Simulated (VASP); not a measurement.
Level of theory: PBE GGA, VASP's PBE PAW potentials (set 64) (plane waves; VASP).

Input for VASP

### INCAR
```
# general
SYSTEM     = Ga31SnAs32
PREC       = Normal
ENCUT      = 400
LREAL      = Auto
LASPH      = T
ISYM       = 0
NELECT     = 259.0

# electronic loop
EDIFF      = 1E-6
NELM       = 100
NELMIN     = 4
ALGO       = Fast
LMAXMIX    = 4

# smearing
ISMEAR     = 0
SIGMA      = 0.05

# functional
GGA        = PE

# spin
ISPIN      = 2
MAGMOM     = 64*0.0156
NUPDOWN    = 1

# output
LWAVE      = T
LCHARG     = F
LORBIT     = 11

# other
LHYPERFINE = T
```

**KPOINTS**
```
Automatic mesh
0
Gamma
1 1 1
0 0 0
```

File POSCAR:
```
Ga31SnAs32
1
   11.5222104212     0.0000000000     0.0000000000
    0.0000000000    11.5222104212     0.0000000000
    0.0000000000     0.0000000000    11.5222104212
Ga As Sn
31 32 1
Direct
  0.4999896488   0.0001140848   0.0001668804
  0.7502900750   0.2495496193   0.0006377298
  0.7503138902   0.0004318145   0.2497706491
  0.9999792504   0.9999874733   0.9999769567
  0.2498538302   0.2497499750   0.9997428797
  0.4999479204   0.4999089447   0.0001430753
  0.7503070993   0.7503137713   0.9995228800
  0.2498257386   0.9998103134   0.2498342607
  0.4987055715   0.2476801335   0.2476772554
  0.7530029868   0.5021408093   0.2471898170
  0.4999657464   0.0000630931   0.4999451045
  0.7528558651   0.2472657979   0.5018724635
  0.7502876162   0.9996086295   0.7502704491
  0.9999294555   0.4999816189   0.0002179718
  0.2496006744   0.7503849932   0.0006478277
  0.9996618836   0.2497743467   0.2497801182
  0.2473443027   0.4983968942   0.2472740702
  0.5019911596   0.7529645728   0.2471628577
  0.9998762317   0.9999685595   0.5000317934
  0.2472482930   0.2473260116   0.4985385867
  0.7525421528   0.7525127022   0.4986187370
  0.2496967853   0.0004596139   0.7503116083
  0.5018139856   0.2470916655   0.7530433865
  0.7530756304   0.4978757095   0.7532127479
  0.0004615854   0.7503648464   0.2497658345
  0.0000324797   0.4999533029   0.4999291434
  0.2472064513   0.7529375392   0.5017715373
  0.0005316136   0.2496326542   0.7503125466
  0.2465932382   0.5023898256   0.7534465406
  0.4981319043   0.7529753914   0.7530623866
  0.9994595405   0.7504306190   0.7502640382
  0.6253304627   0.1248085835   0.1250035620
  0.8752070527   0.3746238477   0.1249064634
  0.8752501266   0.1248140246   0.3746293580
  0.1250788590   0.1250762304   0.1250814016
  0.3749049431   0.3748210660   0.1248017329
  0.6251906755   0.6252532390   0.1245578896
  0.8749347986   0.8749337116   0.1250699148
  0.3749133429   0.1248690931   0.3748914568
  0.6334179870   0.3676533902   0.3674571093
  0.8754705808   0.6253537641   0.3749077671
  0.6251479821   0.1246583702   0.6251646830
  0.8755511515   0.3747678496   0.6252543747
  0.8749476216   0.1250547727   0.8749462160
  0.1247484438   0.6253677347   0.1248847055
  0.3746041093   0.8753397357   0.1248779409
  0.1247362278   0.3748590707   0.3748313033
  0.3671194105   0.6333791607   0.3670607372
  0.6252680861   0.8753785538   0.3749190928
  0.1247353935   0.1246667171   0.6253913609
  0.3661508687   0.3669577124   0.6344117139
  0.6329916025   0.6327769780   0.6339440177
  0.8751245334   0.8752278766   0.6253774534
  0.3745846653   0.1247065931   0.8753511556
  0.6252407928   0.3746761313   0.8756374202
  0.8753696783   0.6254246127   0.8753557571
  0.1247929592   0.8753722721   0.3746233822
  0.1244763756   0.6253682420   0.6251015301
  0.3748196833   0.8754514655   0.6252130622
  0.1246647181   0.3746002149   0.8754859176
  0.3747523304   0.6253840964   0.8757061912
  0.6254094544   0.8754024205   0.8753701103
  0.1250565528   0.8749507653   0.8749503839
  0.4993329238   0.4998833773   0.5009827007
```

POTCAR, in this order: Ga As Sn (PBE.64 set). Program: vasp_gam. Read from the step before: WAVECAR.

The resulting files:

File OUTCAR:
```
 ion  position               nearest neighbor table
   1  0.500  0.000  0.000-  54 2.49  46 2.49  32 2.49  62 2.49
   2  0.750  0.250  0.001-  32 2.49  33 2.49  44 2.49  55 2.50
   3  0.750  0.000  0.250-  32 2.49  34 2.49  38 2.49  49 2.50
   4  1.000  1.000  1.000-  44 2.50  63 2.50  38 2.50  35 2.50
   5  0.250  0.250  1.000-  54 2.49  60 2.49  35 2.49  36 2.50
   6  0.500  0.500  0.000-  36 2.49  37 2.49  55 2.49  61 2.50
   7  0.750  0.750  1.000-  56 2.49  62 2.49  38 2.49  37 2.50
   8  0.250  1.000  0.250-  46 2.49  57 2.49  35 2.49  39 2.50
   9  0.499  0.248  0.248-  32 2.48  36 2.49  39 2.49  40 2.49
  10  0.753  0.502  0.247-  33 2.48  41 2.48  37 2.49  40 2.49
  11  0.500  0.000  0.500-  39 2.49  42 2.49  49 2.49  59 2.49
  12  0.753  0.247  0.502-  34 2.48  43 2.49  42 2.49  40 2.49
  13  0.750  1.000  0.750-  53 2.49  62 2.49  44 2.49  42 2.50
  14  1.000  0.500  0.000-  33 2.49  60 2.49  56 2.49  45 2.49
  15  0.250  0.750  0.001-  45 2.49  46 2.49  63 2.49  61 2.50
  16  1.000  0.250  0.250-  33 2.49  34 2.49  35 2.49  47 2.50
  17  0.247  0.498  0.247-  45 2.47  36 2.49  47 2.49  48 2.50
  18  0.502  0.753  0.247-  46 2.48  49 2.48  37 2.49  48 2.49
  19  1.000  1.000  0.500-  53 2.49  34 2.49  50 2.49  57 2.49
  20  0.247  0.247  0.499-  50 2.48  47 2.49  39 2.49  51 2.50
  21  0.753  0.753  0.499-  53 2.48  41 2.49  49 2.49  52 2.50
  22  0.250  0.000  0.750-  50 2.49  54 2.49  63 2.49  59 2.50
  23  0.502  0.247  0.753-  54 2.47  55 2.49  42 2.49  51 2.49
  24  0.753  0.498  0.753-  56 2.48  55 2.48  43 2.49  52 2.49
  25  0.000  0.750  0.250-  45 2.49  57 2.49  38 2.49  41 2.50
  26  0.000  0.500  0.500-  47 2.49  41 2.49  43 2.49  58 2.49
  27  0.247  0.753  0.502-  57 2.48  59 2.49  58 2.49  48 2.49
  28  0.001  0.250  0.750-  50 2.49  60 2.49  44 2.49  43 2.50
  29  0.247  0.502  0.753-  60 2.47  61 2.48  58 2.48  51 2.49
  30  0.498  0.753  0.753-  62 2.48  61 2.49  59 2.49  52 2.49
  31  0.999  0.750  0.750-  53 2.49  56 2.49  63 2.49  58 2.50
  32  0.625  0.125  0.125-   9 2.48   2 2.49   3 2.49   1 2.49
  33  0.875  0.375  0.125-  10 2.48  16 2.49   2 2.49  14 2.49
  34  0.875  0.125  0.375-  12 2.48   3 2.49  16 2.49  19 2.49
  35  0.125  0.125  0.125-   8 2.49   5 2.49  16 2.49   4 2.50
  36  0.375  0.375  0.125-  17 2.49   9 2.49   6 2.49   5 2.50
  37  0.625  0.625  0.125-  18 2.49  10 2.49   6 2.49   7 2.50
  38  0.875  0.875  0.125-  25 2.49   7 2.49   3 2.49   4 2.50
  39  0.375  0.125  0.375-  20 2.49   9 2.49  11 2.49   8 2.50
...
```

OSZICAR:
```
       N       E                     dE             d eps       ncg     rms          rms(c)
DAV:   1    -0.253784305837E+03   -0.25378E+03   -0.23615E-05   776   0.138E-02    0.456E-03
RMM:   2    -0.253784302816E+03    0.30211E-05   -0.83046E-06   642   0.488E-03    0.182E-03
RMM:   3    -0.253784302330E+03    0.48601E-06   -0.84780E-06   580   0.315E-03    0.133E-03
RMM:   4    -0.253784302377E+03   -0.47425E-07   -0.88113E-07   432   0.149E-03
   1 F= -.25378430E+03 E0= -.25378291E+03  d E =-.278590E-02  mag=     1.0000
```

OUTCAR:
```
------------------------ aborting loop because EDIFF is reached ----------------------------------------
  FORCE on cell =-STRESS in cart. coord.  units (eV):
  Direction    XX          YY          ZZ          XY          YZ          ZX
  --------------------------------------------------------------------------------------
  Total       38.5745051     38.5794928     38.5784071     -0.0319132     -0.0431287     -0.0198166
  in kB       40.4020628     40.4072868     40.4061496     -0.0334252     -0.0451720     -0.0207555
  external PRESSURE =      40.4051664 kB  Pullay stress =       0.0000000 kB
  volume of cell :     1529.70
      direct lattice vectors                 reciprocal lattice vectors
    11.522210421  0.000000000  0.000000000     0.086788903  0.000000000  0.000000000
     0.000000000 11.522210421  0.000000000     0.000000000  0.086788903  0.000000000
     0.000000000  0.000000000 11.522210421     0.000000000  0.000000000  0.086788903
 POSITION                                       TOTAL-FORCE (eV/Angst)
 -----------------------------------------------------------------------------------
      5.76099      0.00131      0.00192        -0.002702     -0.000205      0.003388
      8.64500      2.87536      0.00735         0.012597     -0.010959      0.001107
      8.64527      0.00498      2.87791         0.012490     -0.004358     -0.007307
     11.52197     11.52207     11.52194         0.001577      0.000623      0.001650
      2.87887      2.87767     11.51925        -0.010814     -0.008123      0.004287
      5.76051      5.76006      0.00165         0.000538      0.003749     -0.001213
      8.64520      8.64527     11.51671         0.008958      0.011248      0.003555
      2.87854     11.52002      2.87864        -0.009885      0.005677     -0.008325
      5.74619      2.85382      2.85379         0.004133     -0.005059     -0.005347
      8.67626      5.78577      2.84817        -0.003180     -0.005603     -0.000457
      5.76071      0.00073      5.76047        -0.000161      0.000277     -0.000784
      8.67456      2.84905      5.78268         0.001523     -0.002429     -0.002631
      8.64497     11.51770      8.64477         0.006202      0.006432      0.010146
     11.52140      5.76089      0.00251         0.001099     -0.001849      0.002318
      2.87595      8.64609      0.00746        -0.010842      0.015071      0.002115
     11.51831      2.87795      2.87802         0.005144     -0.009910     -0.008696
      2.84995      5.74263      2.84914        -0.000478      0.008714      0.009083
      5.78405      8.67582      2.84786        -0.007599     -0.002450     -0.001136
     11.52078     11.52185      5.76147         0.001149      0.000503     -0.004273
      2.84885      2.84974      5.74427        -0.000562     -0.004738      0.008158
      8.67095      8.67061      5.74519        -0.001513      0.002502      0.008824
      2.87706      0.00530      8.64525        -0.008541     -0.005227      0.010369
      5.78201      2.84704      8.67672        -0.005689      0.001029      0.001138
      8.67710      5.73663      8.67868         0.000223      0.010802      0.002834
      0.00532      8.64586      2.87785         0.000317      0.015771     -0.008567
      0.00037      5.76057      5.76029         0.000888      0.002207     -0.000612
      2.84836      8.67550      5.78152        -0.005742      0.002069     -0.004828
      0.00613      2.87632      8.64526        -0.000026     -0.007718      0.012873
      2.84130      5.78864      8.68137         0.000414     -0.010412      0.002219
      5.73958      8.67594      8.67694         0.004563      0.000931      0.002549
     11.51598      8.64662      8.64470         0.004997      0.009940      0.009843
      7.20519      1.43807      1.44032         0.009924     -0.000559     -0.003967
     10.08432      4.31649      1.43920        -0.002151     -0.007987     -0.002244
     10.08482      1.43813      4.31656         0.000910     -0.000229     -0.005845
      1.44118      1.44115      1.44121        -0.004708     -0.000785     -0.004942
      4.31973      4.31877      1.43799        -0.003174     -0.005831     -0.003813
      7.20358      7.20430      1.43518         0.007310      0.002642     -0.005856
     10.08118     10.08117      1.44108         0.003000      0.003855     -0.002658
      4.31983      1.43877      4.31958        -0.003257     -0.000408     -0.000330
      7.29838      4.23618      4.23392        -0.008751     -0.017765     -0.012328
     10.08736      7.20546      4.31977        -0.001035      0.002768     -0.000616
      7.20309      1.43634      7.20328         0.004093     -0.002694      0.005742
     10.08828      4.31815      7.20431         0.000953     -0.004614      0.004326
     10.08133      1.44091     10.08131         0.001636      0.000812      0.003550
      1.43738      7.20562      1.43895        -0.003994      0.010531     -0.003368
      4.31627     10.08585      1.43887        -0.005590      0.000171     -0.000222
      1.43724      4.31921      4.31889        -0.001785     -0.006218     -0.001569
      4.23003      7.29793      4.22935        -0.005496     -0.000115     -0.011941
      7.20447     10.08630      4.31990         0.006132      0.002451     -0.001145
      1.43723      1.43644      7.20589        -0.004352     -0.000486      0.005969
      4.21887      4.22816      7.30983         0.006366     -0.014121     -0.005427
      7.29346      7.29099      7.30444         0.008366      0.010879     -0.004378
     10.08337     10.08456      7.20573        -0.000270      0.003611      0.008856
      4.31604      1.43690     10.08598        -0.003647      0.000170      0.001180
      7.20416      4.31710     10.08928         0.002526     -0.004027     -0.000763
     10.08619      7.20627     10.08603        -0.002030      0.003820     -0.002281
      1.43789     10.08622      4.31649        -0.002233      0.002684     -0.006934
      1.43424      7.20562      7.20255        -0.003076      0.000640      0.009506
      4.31875     10.08714      7.20384        -0.002384      0.003611      0.005642
      1.43641      4.31622     10.08753        -0.003987     -0.006701      0.002089
      4.31798      7.20581     10.09007        -0.001871      0.000448     -0.002180
      7.20610     10.08657     10.08620         0.005063      0.001171     -0.001870
      1.44093     10.08137     10.08136        -0.002838      0.002339      0.002546
      5.75342      5.75976      5.77243         0.011269      0.001432     -0.007010
 -----------------------------------------------------------------------------------
    total drift:                               -0.001891     -0.022443      0.046218
  FREE ENERGIE OF THE ION-ELECTRON SYSTEM (eV)
  ---------------------------------------------------
  free  energy   TOTEN  =      -253.7843023775 eV

  energy  without entropy=     -253.7815164813  energy(sigma->0) =     -253.78290943

 total charge

# of ion       s       p       d       tot
------------------------------------------
    1        1.115   1.132   0.124   2.371
    2        1.084   1.142   0.127   2.353
    3        1.084   1.141   0.127   2.353
    4        1.104   1.129   0.125   2.357
    5        1.084   1.141   0.127   2.352
    6        1.106   1.129   0.125   2.360
    7        1.084   1.142   0.127   2.353
    8        1.084   1.141   0.127   2.353
    9        1.086   1.149   0.129   2.364
   10        1.086   1.151   0.130   2.367
   11        1.106   1.129   0.125   2.360
   12        1.086   1.151   0.130   2.367
   13        1.084   1.141   0.127   2.353
   14        1.115   1.133   0.124   2.372
   15        1.084   1.142   0.127   2.353
   16        1.084   1.141   0.127   2.353
   17        1.086   1.150   0.130   2.366
   18        1.086   1.151   0.130   2.367
   19        1.115   1.132   0.124   2.371
   20        1.086   1.149   0.129   2.365
...
```
(Selected blocks of OUTCAR.)

The cell is charged, with a uniform compensating background, so its uncorrected total energy and its pressure depend on the background and the choice of potential zero, and the pressure printed isn't a physical one.  The supercell is sampled at Γ alone, which is coarse: total energies, pressure and levels can be off, energies of defects by several tenths of an eV.

The cell is a supercell with a defect, built from GaAs (zinc blende): Sn_Ga, charge -2. Sn on a Ga site is a donor, and this charge forces further electrons into the cell. The unpaired one spreads over the whole cell, on Sn as well as on Ga sites far from it, as in a conduction-band state, so the run doesn't show a charge state bound at the defect.
